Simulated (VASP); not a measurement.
Output of a VASP run:

### OUTCAR
```
 ion  position               nearest neighbor table
   1  0.000  0.000  0.000-   3 1.97   6 1.97   5 2.01   4 2.01   4 2.01   5 2.01
   2  0.500  0.500  0.500-   4 1.97   5 1.97   3 2.01   6 2.01   3 2.01   6 2.01
   3  0.309  0.309  0.000-   1 1.97   2 2.01   2 2.01
   4  0.809  0.191  0.500-   2 1.97   1 2.01   1 2.01
   5  0.191  0.809  0.500-   2 1.97   1 2.01   1 2.01
   6  0.691  0.691  0.000-   1 1.97   2 2.01   2 2.01
  LATTYP: Found a simple tetragonal cell.
 ALAT       =     4.5125019422
 C/A-ratio  =     0.7066046711
 Subroutine PRICEL returns:
 Original cell was already a primitive cell.
 Subroutine GETGRP returns: Found 16 space group operations
The static configuration has the point symmetry D_2h.
 The point group associated with its full space group is D_4h.
The dynamic configuration has the point symmetry D_2h.
 Subroutine INISYM returns: Found 16 space group operations
 Subroutine IBZKPT returns following result:
 Found     50 irreducible k-points:

 Following reciprocal coordinates:
            Coordinates               Weight
  0.000000  0.000000  0.000000      1.000000
  0.166667  0.000000  0.000000      4.000000
  0.333333  0.000000  0.000000      4.000000
  0.500000  0.000000  0.000000      2.000000
  0.166667  0.166667  0.000000      4.000000
  0.333333  0.166667  0.000000      8.000000
  0.500000  0.166667  0.000000      4.000000
  0.333333  0.333333  0.000000      4.000000
  0.500000  0.333333  0.000000      4.000000
  0.500000  0.500000  0.000000      1.000000
  0.000000  0.000000  0.111111      2.000000
  0.166667  0.000000  0.111111      8.000000
  0.333333  0.000000  0.111111      8.000000
  0.500000  0.000000  0.111111      4.000000
  0.166667  0.166667  0.111111      8.000000
  0.333333  0.166667  0.111111     16.000000
  0.500000  0.166667  0.111111      8.000000
  0.333333  0.333333  0.111111      8.000000
  0.500000  0.333333  0.111111      8.000000
  0.500000  0.500000  0.111111      2.000000
  0.000000  0.000000  0.222222      2.000000
  0.166667  0.000000  0.222222      8.000000
  0.333333  0.000000  0.222222      8.000000
  0.500000  0.000000  0.222222      4.000000
  0.166667  0.166667  0.222222      8.000000
  0.333333  0.166667  0.222222     16.000000
  0.500000  0.166667  0.222222      8.000000
  0.333333  0.333333  0.222222      8.000000
  0.500000  0.333333  0.222222      8.000000
  0.500000  0.500000  0.222222      2.000000
  0.000000  0.000000  0.333333      2.000000
  0.166667  0.000000  0.333333      8.000000
  0.333333  0.000000  0.333333      8.000000
  0.500000  0.000000  0.333333      4.000000
  0.166667  0.166667  0.333333      8.000000
  0.333333  0.166667  0.333333     16.000000
  0.500000  0.166667  0.333333      8.000000
  0.333333  0.333333  0.333333      8.000000
  0.500000  0.333333  0.333333      8.000000
  0.500000  0.500000  0.333333      2.000000
   k-points           NKPTS =     50   k-points in BZ     NKDIM =     50   number of bands    NBANDS=     25
   number of dos      NEDOS =    301   number of ions     NIONS =      6
   total plane-waves  NPLWV =  31104
   dimension x,y,z NGX =    36 NGY =   36 NGZ =   24
   dimension x,y,z NGXF=    72 NGYF=   72 NGZF=   48
   ions per type =               2   4
   PREC   = accura    normal or accurate (medium, high low for compatibility)
   ISTART =      0    job   : 0-new  1-cont  2-samecut
   ICHARG =      2    charge: 1-file 2-atom 10-const
   ISPIN  =      1    spin polarized calculation?
   LNONCOLLINEAR =      F non collinear calculations
   LSORBIT =      F    spin-orbit coupling
   INIWAV =      1    electr: 0-lowe 1-rand  2-diag
   ENCUT  =  520.0 eV  38.22 Ry    6.18 a.u.   8.39  8.39  5.93*2*pi/ulx,y,z
   NELM   =    100;   NELMIN=  2; NELMDL= -5     # of ELM steps
   EDIFF  = 0.1E-05   stopping-criterion for ELM
   LREAL  =      F    real-space projection
   NLSPLINE    = F    spline interpolate recip. space projectors
...
```

**OSZICAR**
```
       N       E                     dE             d eps       ncg     rms          rms(c)
DAV:   1     0.487409255176E+03    0.48741E+03   -0.21725E+04  2500   0.167E+03
DAV:   2     0.205855749199E+02   -0.46682E+03   -0.45756E+03  2544   0.478E+02
DAV:   3    -0.386426023110E+02   -0.59228E+02   -0.57830E+02  3695   0.163E+02
DAV:   4    -0.409164563491E+02   -0.22739E+01   -0.22315E+01  3011   0.320E+01
DAV:   5    -0.409919409057E+02   -0.75485E-01   -0.75361E-01  3433   0.575E+00    0.482E+01
DAV:   6    -0.337980749908E+02    0.71939E+01   -0.53834E+01  3758   0.642E+01    0.225E+01
DAV:   7    -0.330172127804E+02    0.78086E+00   -0.68421E+00  3781   0.309E+01    0.146E+01
DAV:   8    -0.328970319866E+02    0.12018E+00   -0.66657E-01  3988   0.905E+00    0.104E+00
DAV:   9    -0.328930661833E+02    0.39658E-02   -0.30709E-02  3054   0.134E+00    0.526E-01
DAV:  10    -0.328908057398E+02    0.22604E-02   -0.77234E-03  3491   0.104E+00    0.136E-01
DAV:  11    -0.328906843017E+02    0.12144E-03   -0.12162E-03  2984   0.244E-01    0.438E-02
DAV:  12    -0.328906868590E+02   -0.25573E-05   -0.58784E-05  3578   0.109E-01    0.322E-02
DAV:  13    -0.328906859620E+02    0.89700E-06   -0.15452E-05  3049   0.310E-02    0.410E-03
DAV:  14    -0.328906858750E+02    0.86924E-07   -0.36192E-07  1743   0.548E-03
   1 F= -.32890686E+02 E0= -.32891031E+02  d E =-.328907E+02
```

**OUTCAR**
```
------------------------ aborting loop because EDIFF is reached ----------------------------------------
  FORCE on cell =-STRESS in cart. coord.  units (eV):
  Direction    XX          YY          ZZ          XY          YZ          ZX
  --------------------------------------------------------------------------------------
  Total        0.0094668      0.0094668      0.0344922     -0.0000000      0.0000000      0.0000000
  in kB        0.2336055      0.2336055      0.8511433     -0.0000000      0.0000000      0.0000000
  external PRESSURE =       0.4394514 kB  Pullay stress =       0.0000000 kB
  volume of cell :       64.93
      direct lattice vectors                 reciprocal lattice vectors
     4.512501942  0.000000000  0.000000000     0.221606553  0.000000000  0.000000000
     0.000000000  4.512501942  0.000000000     0.000000000  0.221606553  0.000000000
     0.000000000  0.000000000  3.188554950     0.000000000  0.000000000  0.313621692
  FREE ENERGIE OF THE ION-ELECTRON SYSTEM (eV)
  ---------------------------------------------------
  free  energy   TOTEN  =       -32.8906858750 eV

  energy  without entropy=      -32.8917208283  energy(sigma->0) =      -32.89103086

 reached required accuracy - stopping structural energy minimisation
```
(Selected blocks of OUTCAR.)

**POSCAR**
```
IrO2
1
    4.5125019422    -0.0000000000     0.0000000000
   -0.0000000000     4.5125019422     0.0000000000
    0.0000000000     0.0000000000     3.1885549505
Ir O
2 4
Direct
  0.0000000000   0.0000000000   0.0000000000
  0.5000000000   0.5000000000   0.5000000000
  0.3087107966   0.3087107966   0.0000000000
  0.8087107966   0.1912892034   0.5000000000
  0.1912892034   0.8087107966   0.5000000000
  0.6912892034   0.6912892034   0.0000000000
```

Reconstruct the remaining input files.

One answer among several that fit: the input of the run itself, rev-vdW-DF2, plane waves, VASP's PBE PAW potentials (set 64).

### KPOINTS
```
K-points
0
G
 6 6 9
```

INCAR:
```
# general
SYSTEM  =IrO2
PREC    =Accurate
ENCUT   =520
LREAL   =.FALSE.
LASPH   =.TRUE.

# electronic loop
EDIFF   =1E-6
NELM    =100
ALGO    =Normal
LMAXMIX =6

# smearing
ISMEAR  =1
SIGMA   =0.1

# functional
GGA     =MK
LUSE_VDW=.TRUE.
AGGAC   =0.0
PARAM1  =0.1234568
PARAM2  =0.7114
ZAB_VDW =-1.8867

# ions
IBRION  =2
NSW     =60
ISIF    =3
EDIFFG  =-0.02

# output
LWAVE   =.FALSE.
LCHARG  =.FALSE.
```

POTCAR, in this order: Ir O (PBE.64 set). Program: vasp_std.

The compound is IrO2 in the rutile structure. It was relaxed first. The start is the result of an earlier pass.
